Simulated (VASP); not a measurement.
Pr4Hg, 5 atoms in the cell. The typed cell holds 5 atoms: a = 4.914 Å, b = 4.914 Å, c = 7.641 Å, α = 90.00°, β = 90.00°, γ = 90.00°. The cell was generated, and may not be a known phase.

- Program: VASP 6.6.1
- Task: single point
- Functional: PBE
- Potentials or basis: VASP PAW PBE potentials, release 64 (Pr_3, Hg), 4f in core
- Cutoff: 500 eV
- k mesh: 4 × 4 × 2
- Occupations: gaussian, width 0.2 eV
- Spin: no spin polarisation
- Dipole correction: no
- Further INCAR settings: ALGO = Normal; EDIFF = 1e-06; NBANDS = 36

Potentials or basis: VASP PAW PBE potentials, release 64 (Pr_3, Hg), 4f in core.

Run with:

```sh
$ cat potpaw_PBE.64/Pr_3/POTCAR potpaw_PBE.64/Hg/POTCAR > POTCAR
$ mpirun -np 1 vasp_std > vasp.out
```

Hardware: 1 thread of Intel(R) Xeon(R) 6975P-C (Granite Rapids) (shared host).

Problem. Estimate the wall time of this run.

Solution. Run time: 40 s on 1 thread of Intel(R) Xeon(R) 6975P-C (Granite Rapids) (shared host), peak memory 0.28 GiB. Counts: scf iterations 13, k points 12.
